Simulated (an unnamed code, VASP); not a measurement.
# Cross-check of GeSe2 between VASP and the unnamed code

Aim: how closely do two programs agree when they are given the same cell, functional and k mesh? The cell is taken from a series of runs on this material, whose earlier steps may have relaxed, scaled, displaced or heated it; both programs get it as it stands.

Main program and level: unnamed code; plane waves, with VASP 6.6.1 beside it; PBE.

### Step 1. The starting structure

The cell holds 3 atoms: 1 Ge and 2 Se. Its edges and angles: a = 3.640 Å, b = 3.640 Å, c = 30.460 Å, α = 90.0°, β = 90.0°, γ = 120.0°. Vacuum lies along c.

Coordinates:

```xyz
3
Lattice="3.6402 0.0000 0.0000 -1.8201 3.1525 0.0000 0.0000 0.0000 30.4600" Properties=species:S:1:pos:R:3
Ge    0.0000    2.1016   10.0000
Se    1.8201    1.0508   11.6700
Se    1.8201    1.0508    8.3300
```

### Step 2. VASP: zone-centre phonons, PBE

Second derivatives magnify differences that forces hide, and they need a tight electronic threshold.

Lines of VASP's logs that name or quote its potential files are left out.

Input file INCAR:

```
SYSTEM = GeSe2
PREC = Accurate
ENCUT = 500
EDIFF = 1E-08
NELM = 120
ISMEAR = 1
SIGMA = 0.2
LREAL = .FALSE.
ALGO = Normal
GGA = PE
NBANDS = 19
LORBIT = 11
LWAVE = .FALSE.
LCHARG = .FALSE.
ISIF = 2
IBRION = 8
LASPH = .TRUE.
GGA_COMPAT = .FALSE.
NELMDL = -8
KPAR = 2
```

Input file POSCAR:

```
GeSe2
1.0
    3.6401568862      0.0000000000      0.0000000000
   -1.8200784431      3.1524683372      0.0000000000
    0.0000000000      0.0000000000     30.4600000000
Ge Se
1 2
Direct
    0.3333333333      0.6666666667      0.3282994091
    0.6666666666      0.3333333334      0.3831262689
    0.6666666666      0.3333333334      0.2734725493
```

Input file KPOINTS:

```
Automatic mesh
0
Gamma
15 15 1
0 0 0
```

Potentials, in the order of the species: Ge_d and Se (PBE family, release 64).

The run is started by

```bash
> mpirun -np 2 vasp_std
```

Numbers of over 12 decimals in the logs are rounded to 6 here.

The log of the run:

```text
[banner, memory and clock lines left out]
running    2 mpi-ranks, on    1 nodes
 distrk:  each k-point on    1 cores,    2 groups
 distr:  one band on    1 cores,    1 groups

 POSCAR found type information on POSCAR GeSe
 POSCAR found :  2 types and       3 ions
 LDA part: xc-table for (Slater+PW92), standard interpolation
 POSCAR, INCAR and KPOINTS ok, starting setup
 FFT: planning ... GRIDC
 FFT: planning ... GRID_SOFT
 FFT: planning ... GRID
 WAVECAR not read
 entering main loop
       N       E                     dE             d eps       ncg     rms          rms(c)
DAV:   1     0.178249169970E+03    0.17825E+03   -0.10663E+04  1162   0.116E+03
DAV:   2     0.126863891228E+02   -0.16556E+03   -0.16140E+03  1383   0.226E+02
DAV:   3    -0.104077997181E+02   -0.23094E+02   -0.22942E+02  1430   0.102E+02
DAV:   4    -0.111169608985E+02   -0.70916E+00   -0.70718E+00  1340   0.233E+01
DAV:   5    -0.111482661087E+02   -0.31305E-01   -0.31302E-01  1537   0.457E+00
DAV:   6    -0.111485556155E+02   -0.28951E-03   -0.28951E-03  1389   0.395E-01
DAV:   7    -0.111485780520E+02   -0.22436E-04   -0.22436E-04  1597   0.106E-01
DAV:   8    -0.111485783851E+02   -0.33314E-06   -0.33357E-06  1433   0.104E-02    0.402E+00
DAV:   9    -0.109934117636E+02    0.15517E+00   -0.38677E-01  1476   0.620E+00    0.252E+00
DAV:  10    -0.109775493498E+02    0.15862E-01   -0.11806E-01  1080   0.173E+00    0.373E-01
DAV:  11    -0.109776102570E+02   -0.60907E-04   -0.88947E-03  1230   0.803E-01    0.187E-01
DAV:  12    -0.109777474354E+02   -0.13718E-03   -0.80756E-04  1182   0.181E-01    0.662E-02
DAV:  13    -0.109778113777E+02   -0.63942E-04   -0.22590E-04  1277   0.104E-01    0.259E-02
DAV:  14    -0.109778530194E+02   -0.41642E-04   -0.47634E-05  1090   0.520E-02    0.956E-03
[...]
DAV:  21    -0.109779041529E+02   -0.56542E-06   -0.50662E-09  1152   0.438E-04    0.115E-04
DAV:  22    -0.109779048508E+02   -0.69783E-06   -0.43447E-09  1019   0.385E-04    0.109E-04
DAV:  23    -0.109779050596E+02   -0.20883E-06    0.98795E-10  1080   0.328E-04    0.643E-05
DAV:  24    -0.109779053076E+02   -0.24800E-06   -0.35027E-09   979   0.200E-04    0.797E-05
DAV:  25    -0.109779053433E+02   -0.35725E-07    0.18269E-09   913   0.141E-04    0.230E-05
DAV:  26    -0.109779054026E+02   -0.59307E-07    0.14631E-09   860   0.873E-05    0.318E-05
DAV:  27    -0.109779054157E+02   -0.13079E-07    0.18897E-09   912   0.609E-05    0.113E-05
DAV:  28    -0.109779054193E+02   -0.35620E-08    0.19404E-09   736   0.364E-05
   1 F= -.10977905E+02 E0= -.10980944E+02  d E =0.911436E-02
 Linear response reoptimize wavefunctions to high precision
DAV:   1    -0.109779054204E+02   -0.11614E-08    0.19689E-09   846   0.245E-05
DAV:   2    -0.109779054205E+02   -0.58208E-10    0.19698E-09   681   0.159E-05
DAV:   3    -0.109779054205E+02    0.36380E-11    0.19723E-09   624   0.116E-05
 Linear response DOF=           4
 Linear response progress:
  Degree of freedom:   1/  4
       N       E                     dE             d eps       ncg     rms          rms(c)
RMM:   1    -0.183928169596E+00   -0.18393E+00    0.63887E+00  4869   0.529E+01
RMM:   2    -0.189887157777E+00   -0.59590E-02   -0.10479E-02  8018   0.744E-01    0.525E-02
RMM:   3    -0.189803171283E+00    0.83986E-04   -0.60045E-04  8400   0.222E-01    0.323E-02
RMM:   4    -0.189520452658E+00    0.28272E-03   -0.66731E-05  8493   0.941E-02    0.348E-03
RMM:   5    -0.189523884727E+00   -0.34321E-05   -0.41583E-06  9114   0.362E-02    0.184E-03
RMM:   6    -0.189536589439E+00   -0.12705E-04   -0.83292E-07  9310   0.144E-02    0.571E-04
RMM:   7    -0.189540295994E+00   -0.37066E-05    0.11547E-07  9290   0.531E-03    0.242E-04
RMM:   8    -0.189541185038E+00   -0.88904E-06    0.20776E-08  9293   0.235E-03    0.414E-05
RMM:   9    -0.189541608534E+00   -0.42350E-06   -0.72392E-08  9585   0.977E-04    0.240E-05
RMM:  10    -0.189541688583E+00   -0.80048E-07   -0.35763E-08  9480   0.460E-04    0.967E-06
RMM:  11    -0.189541837897E+00   -0.14931E-06   -0.71982E-08  9705   0.217E-04    0.383E-06
RMM:  12    -0.189541862302E+00   -0.24405E-07   -0.34401E-08  9790   0.112E-04    0.120E-06
RMM:  13    -0.189541890462E+00   -0.28160E-07   -0.29701E-08  9549   0.593E-05    0.912E-07
RMM:  14    -0.189541877375E+00    0.13087E-07   -0.14850E-08  8300   0.337E-05    0.946E-07
RMM:  15    -0.189541860494E+00    0.16881E-07   -0.12408E-08  8573   0.214E-05    0.278E-06
RMM:  16    -0.189541885173E+00   -0.24678E-07   -0.10490E-08  8269   0.135E-05    0.883E-07
RMM:  17    -0.189541887731E+00   -0.25582E-08   -0.60274E-09  5901   0.844E-06    0.824E-07
 first order change of Fermi-energy  -0.33860E-04
 force on displaced ion       1 direction 1 :  -2.521  -0.000   0.000
 Linear response progress:
  Degree of freedom:   2/  4
       N       E                     dE             d eps       ncg     rms          rms(c)
RMM:   1    -0.208273658906E+00   -0.20827E+00    0.63560E+00  1185   0.546E+01
RMM:   2    -0.213948198270E+00   -0.56745E-02   -0.11794E-02  1830   0.757E-01    0.973E-02
RMM:   3    -0.213661036087E+00    0.28716E-03   -0.93914E-04  1980   0.256E-01    0.753E-02
RMM:   4    -0.213446752088E+00    0.21428E-03   -0.24880E-04  2035   0.110E-01    0.403E-02
RMM:   5    -0.213183986732E+00    0.26277E-03   -0.81388E-05  2075   0.711E-02    0.890E-03
RMM:   6    -0.213194795807E+00   -0.10809E-04    0.81535E-07  2255   0.236E-02    0.380E-03
RMM:   7    -0.213232339688E+00   -0.37544E-04    0.27646E-06  2173   0.921E-03    0.998E-04
RMM:   8    -0.213232594301E+00   -0.25461E-06    0.88597E-07  2168   0.436E-03    0.446E-04
RMM:   9    -0.213236491282E+00   -0.38970E-05    0.50094E-07  2210   0.215E-03    0.133E-04
RMM:  10    -0.213237231545E+00   -0.74026E-06    0.27648E-07  2188   0.115E-03    0.669E-05
RMM:  11    -0.213238051804E+00   -0.82026E-06   -0.35379E-07  2188   0.733E-04    0.572E-05
RMM:  12    -0.213237607003E+00    0.44480E-06   -0.15903E-07  2154   0.455E-04    0.170E-05
RMM:  13    -0.213237643603E+00   -0.36600E-07   -0.25894E-07  2292   0.259E-04    0.114E-05
RMM:  14    -0.213237691275E+00   -0.47672E-07   -0.10258E-07  2240   0.187E-04    0.770E-06
RMM:  15    -0.213237704042E+00   -0.12767E-07   -0.53575E-08  2284   0.111E-04    0.570E-06
RMM:  16    -0.213237815831E+00   -0.11179E-06   -0.25081E-08  2204   0.918E-05    0.265E-06
RMM:  17    -0.213237817010E+00   -0.11795E-08   -0.26734E-08  2264   0.491E-05    0.168E-06
 first order change of Fermi-energy   0.23497E-03
 force on displaced ion       1 direction 3 :   0.000   0.000  -5.485
 Linear response progress:
  Degree of freedom:   3/  4
       N       E                     dE             d eps       ncg     rms          rms(c)
RMM:   1    -0.754266999473E-01   -0.75427E-01    0.49142E-02  9609   0.127E+00
RMM:   2    -0.754321628842E-01   -0.54629E-05   -0.37688E-03  7505   0.319E-01    0.943E-02
RMM:   3    -0.756546582002E-01   -0.22250E-03   -0.16987E-04  7729   0.727E-02    0.488E-02
RMM:   4    -0.759737192774E-01   -0.31906E-03   -0.58196E-05  8505   0.437E-02    0.712E-03
RMM:   5    -0.759824684578E-01   -0.87492E-05   -0.20574E-06  8718   0.937E-03    0.194E-03
RMM:   6    -0.759829148511E-01   -0.44639E-06   -0.12823E-07  8891   0.241E-03    0.962E-04
RMM:   7    -0.759887630665E-01   -0.58482E-05   -0.15608E-07  8843   0.113E-03    0.237E-04
RMM:   8    -0.759896145865E-01   -0.85152E-06   -0.23271E-08  8862   0.317E-04    0.105E-04
RMM:   9    -0.759901308045E-01   -0.51622E-06   -0.14440E-08  8848   0.149E-04    0.420E-05
RMM:  10    -0.759900268259E-01    0.10398E-06   -0.50345E-08  8738   0.889E-05    0.108E-05
RMM:  11    -0.759901074244E-01   -0.80598E-07   -0.71733E-08  9364   0.249E-05    0.484E-06
RMM:  12    -0.759901459721E-01   -0.38548E-07   -0.36829E-09  8728   0.980E-06    0.930E-07
RMM:  13    -0.759901463681E-01   -0.39603E-09    0.23210E-10  7517   0.259E-06    0.443E-07
 first order change of Fermi-energy  -0.12925E-04
 force on displaced ion       2 direction 1 :   1.074   0.002  -0.001
 Linear response progress:
  Degree of freedom:   4/  4
       N       E                     dE             d eps       ncg     rms          rms(c)
RMM:   1    -0.119590453595E+00   -0.11959E+00    0.57244E-02  2145   0.144E+00
RMM:   2    -0.117718411275E+00    0.18720E-02   -0.57166E-03  1922   0.345E-01    0.880E-02
RMM:   3    -0.117679305426E+00    0.39106E-04   -0.17391E-04  2005   0.715E-02    0.521E-02
RMM:   4    -0.117664301504E+00    0.15004E-04   -0.92383E-05  1945   0.366E-02    0.359E-02
RMM:   5    -0.117653623823E+00    0.10678E-04   -0.18360E-05  2043   0.222E-02    0.782E-03
RMM:   6    -0.117672625596E+00   -0.19002E-04   -0.84707E-07  1942   0.757E-03    0.293E-03
RMM:   7    -0.117678937474E+00   -0.63119E-05   -0.39188E-07  2050   0.344E-03    0.514E-04
RMM:   8    -0.117677691768E+00    0.12457E-05   -0.64663E-08  1953   0.149E-03    0.299E-04
RMM:   9    -0.117677989721E+00   -0.29795E-06   -0.10037E-07  2098   0.975E-04    0.150E-04
RMM:  10    -0.117679505571E+00   -0.15158E-05   -0.59801E-08  1983   0.619E-04    0.924E-05
RMM:  11    -0.117680542796E+00   -0.10372E-05   -0.48453E-08  2114   0.411E-04    0.608E-05
RMM:  12    -0.117680911949E+00   -0.36915E-06   -0.57810E-08  2058   0.231E-04    0.268E-05
RMM:  13    -0.117680936922E+00   -0.24973E-07   -0.18274E-07  2183   0.140E-04    0.169E-05
RMM:  14    -0.117680940299E+00   -0.33776E-08   -0.18075E-07  2240   0.737E-05    0.799E-06
RMM:  15    -0.117680998561E+00   -0.58261E-07   -0.54825E-10  2195   0.665E-05    0.491E-06
RMM:  16    -0.117681005008E+00   -0.64476E-08   -0.72642E-08  2240   0.219E-05    0.219E-06
 first order change of Fermi-energy  -0.64761E-01
 force on displaced ion       2 direction 3 :  -0.000   0.000  -6.399
 Linear response finished
```

Parts of OUTCAR (step 2):

```text
ion  position               nearest neighbor table
   1  0.333  0.667  0.328-   3 2.68   2 2.68   3 2.68   2 2.68   3 2.68   2 2.68
   2  0.667  0.333  0.383-   1 2.68   1 2.68   1 2.68
   3  0.667  0.333  0.273-   1 2.68   1 2.68   1 2.68

  LATTYP: Found a hexagonal cell.
 ALAT       =     3.6401568862
 C/A-ratio  =     8.3677712121

 Subroutine GETGRP returns: Found 12 space group operations
 (whereof  6 operations were pure point group operations)

The static configuration has the point symmetry C_3v.
 The point group associated with its full space group is D_3h.

 Found     27 irreducible k-points:

   k-points           NKPTS =     27   k-points in BZ     NKDIM =     27   number of bands    NBANDS=     19

   dimension x,y,z NGX =    28 NGY =   28 NGZ =  224
   dimension x,y,z NGXF=    56 NGYF=   56 NGZF=  448

   ENCUT  =  500.0 eV  36.75 Ry    6.06 a.u.   6.64  6.64 55.54*2*pi/ulx,y,z

   NELECT =      26.0000    total number of electrons

 k-points in reciprocal lattice and weights: Automatic mesh
   0.00000000  0.00000000  0.00000000       0.004
   0.06666667  0.00000000  0.00000000       0.027
   0.13333333  0.00000000  0.00000000       0.027
   0.20000000  0.00000000  0.00000000       0.027
   0.26666667  0.00000000  0.00000000       0.027
   0.33333333  0.00000000  0.00000000       0.027
   0.40000000  0.00000000  0.00000000       0.027
   0.46666667  0.00000000  0.00000000       0.027
   0.06666667  0.06666667  0.00000000       0.027
[...]
0.33333333  0.26666667  0.00000000       0.053
   0.33333333  0.33333333  0.00000000       0.009

 average (electrostatic) potential at core
       1 -83.4338       2 -61.8707       3 -61.8707

  Total       -1.6704694     -1.6704694      0.0279341      0.0000000      0.0000000      0.0000000
  in kB       -7.6568188     -7.6568188      0.1280396      0.0000000      0.0000000      0.0000000
  external PRESSURE =      -5.0618660 kB  Pullay stress =       0.0000000 kB

  energy-cutoff  :      500.00
  volume of cell :      349.54
      direct lattice vectors                 reciprocal lattice vectors
     3.640156886  0.000000000  0.000000000     0.274713434  0.158605875  0.000000000
    -1.820078443  3.152468337  0.000000000     0.000000000  0.317211751  0.000000000
     0.000000000  0.000000000 30.460000000     0.000000000  0.000000000  0.032829941

 POSITION                                       TOTAL-FORCE (eV/Angst)
 -----------------------------------------------------------------------------------
     -0.00000      2.10165     10.00000        -0.000000      0.000000      0.000000
      1.82008      1.05082     11.67003         0.000000     -0.000000      0.013304
      1.82008      1.05082      8.32997         0.000000     -0.000000     -0.013304
 -----------------------------------------------------------------------------------
    total drift:                                0.000002     -0.000001     -0.000185

 Eigenvectors and eigenvalues of the dynamical matrix
 ----------------------------------------------------

   1 f  =    5.580071 THz    35.060619 2PiTHz  186.131127 cm-1    23.077308 meV
             X         Y         Z           dx          dy          dz
     -0.000000  2.101646 10.000000    -0.000000    0.000000    0.000000
      1.820078  1.050823 11.670026     0.000000   -0.000000   -0.707107
      1.820078  1.050823  8.329974     0.000000    0.000000    0.707107

   2 f  =    5.190035 THz    32.609950 2PiTHz  173.120922 cm-1    21.464249 meV
             X         Y         Z           dx          dy          dz
     -0.000000  2.101646 10.000000    -0.000000   -0.000000    0.827884
      1.820078  1.050823 11.670026     0.000000   -0.000000   -0.396615
      1.820078  1.050823  8.329974     0.000000    0.000000   -0.396615

   3 f  =    3.515224 THz    22.086802 2PiTHz  117.255244 cm-1    14.537791 meV
             X         Y         Z           dx          dy          dz
     -0.000000  2.101646 10.000000     0.828635    0.000004    0.000000
      1.820078  1.050823 11.670026    -0.395831   -0.000002   -0.000000
      1.820078  1.050823  8.329974    -0.395831   -0.000002   -0.000000

   4 f  =    3.515224 THz    22.086802 2PiTHz  117.255244 cm-1    14.537791 meV
             X         Y         Z           dx          dy          dz
     -0.000000  2.101646 10.000000     0.000004   -0.828635   -0.000000
      1.820078  1.050823 11.670026    -0.000002    0.395831   -0.000000
      1.820078  1.050823  8.329974    -0.000002    0.395831    0.000000

   5 f/i=    0.002025 THz     0.012724 2PiTHz    0.067550 cm-1     0.008375 meV
             X         Y         Z           dx          dy          dz
     -0.000000  2.101646 10.000000    -0.000000   -0.000000   -0.560899
      1.820078  1.050823 11.670026    -0.000000   -0.000000   -0.585403
      1.820078  1.050823  8.329974    -0.000000   -0.000000   -0.585403

   6 f/i=    0.006081 THz     0.038211 2PiTHz    0.202857 cm-1     0.025151 meV
             X         Y         Z           dx          dy          dz
     -0.000000  2.101646 10.000000    -0.466816    0.308945    0.000000
      1.820078  1.050823 11.670026    -0.488618    0.323374    0.000000
      1.820078  1.050823  8.329974    -0.488618    0.323374    0.000000

   7 f/i=    0.006081 THz     0.038211 2PiTHz    0.202857 cm-1     0.025151 meV
             X         Y         Z           dx          dy          dz
     -0.000000  2.101646 10.000000    -0.308945   -0.466816    0.000000
      1.820078  1.050823 11.670026    -0.323374   -0.488618    0.000000
      1.820078  1.050823  8.329974    -0.323374   -0.488618    0.000000

   8 f/i=    3.243619 THz    20.380261 2PiTHz  108.195492 cm-1    13.414525 meV
             X         Y         Z           dx          dy          dz
     -0.000000  2.101646 10.000000    -0.000000    0.000000    0.000000
      1.820078  1.050823 11.670026    -0.000002    0.707107    0.000000
      1.820078  1.050823  8.329974     0.000002   -0.707107    0.000000

   9 f/i=    3.243619 THz    20.380261 2PiTHz  108.195492 cm-1    13.414525 meV
             X         Y         Z           dx          dy          dz
     -0.000000  2.101646 10.000000     0.000000   -0.000000    0.000000
      1.820078  1.050823 11.670026     0.707107    0.000002   -0.000000
      1.820078  1.050823  8.329974    -0.707107   -0.000002    0.000000

 ELASTIC MODULI CONTR FROM IONIC RELAXATION (kBar)
 Direction    XX          YY          ZZ          XY          YZ          ZX
 --------------------------------------------------------------------------------
 XX          -4.9601     -4.7670    -35.3270     -0.0000      0.0000     -0.0000
 YY          -4.7670     -4.9601    -35.3270     -0.0000      0.0000      0.0000
 ZZ         -35.3270    -35.3270   -256.6015     -0.0000      0.0000     -0.0000
 XY          -0.0000     -0.0000     -0.0000     -0.0966      0.0000     -0.0000
 YZ           0.0000      0.0000      0.0000      0.0000     -0.0000      0.0000
 ZX          -0.0000      0.0000     -0.0000     -0.0000      0.0000      0.0000
 --------------------------------------------------------------------------------
```

Energies printed during the response cycles are not total energies of the cell.

(Part 1 of 2 ends here.)

[Lines on the potential files, build, host, timing and source positions are cut from VASP's logs without a mark.]

[Logs are printed without paths, hosts, clocks, repeated set-up lines and the standing remarks that a program may print on its own settings, such as how far it seeks lower states.]

[Hosts, paths, dates, database ids (printed as entryN), source tags and the programs' standing remarks are cut or masked in the printed files.]

[VASP runs that did not converge can be left out without a line of their own.]
